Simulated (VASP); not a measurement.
Write the native input for VASP 6.6.1 that does the following.

```yaml
Task: single point
Functional: PBE
Potentials_or_basis: VASP PAW PBE potentials, release 64 (Th, Tl_d, O)
Cutoff: 520 eV
k_mesh: 6 × 6 × 6
Occupations: gaussian, width 0.15 eV
Spin: no spin polarisation
Dipole_correction: no
Further_INCAR_settings: ALGO = Fast; EDIFF = 1e-06; NBANDS = 64
```

The structure of Th2Tl6O (a cell with a defect) lies in POSCAR:

```
Th2Tl6O
1.0
   -4.8403911975      4.8403911975      0.0000000000
    0.0000000000      4.8403911975     -4.8403911975
   -4.8403911975      0.0000000000     -4.8403911975
Th Tl O
2 6 1
Direct
    0.0000000000      0.0000000000      0.0000000000
    0.5000000000      0.5000000000      0.5000000000
    0.0000000000      0.5000000000      0.0000000000
    0.5000000000      0.0000000000      0.5000000000
    0.5000000000      0.0000000000      0.0000000000
    0.0000000000      0.5000000000      0.5000000000
    0.0000000000      0.0000000000      0.5000000000
    0.5000000000      0.5000000000      0.0000000000
    0.5833333333     -0.2500000000     -0.2500000000
```

One way to write it, as run:

INCAR

```
SYSTEM = Th2Tl6O
PREC = Accurate
ENCUT = 520
EDIFF = 1E-6
ISMEAR = 0
SIGMA = 0.15
LREAL = .FALSE.
LASPH = .TRUE.
NELM = 100
ALGO = Fast
ISIF = 2
LWAVE = .FALSE.
LCHARG = .FALSE.
GGA = PE
NBANDS = 64
```

KPOINTS

```
regular mesh
0
G
  6 6 6
  0 0 0
```

Potentials or basis: VASP PAW PBE potentials, release 64 (Th, Tl_d, O).

Launch:

```sh
$ cat potpaw_PBE.64/Th/POTCAR potpaw_PBE.64/Tl_d/POTCAR potpaw_PBE.64/O/POTCAR > POTCAR
$ mpirun -np 1 vasp_std > vasp.out
```

Results of the run:

```yaml
Pressure: 11.1 GPa
Largest_force: 10.857 eV/Å
Band_gap_on_the_k_mesh: none (metal or under the smearing width)
```

Caveat: spin-orbit coupling is left out, which moves the levels of the heavy elements.

It took 38 min on 1 thread of Intel(R) Xeon(R) Platinum 8488C (Sapphire Rapids), with other jobs on the host, peak memory 0.79 GiB.
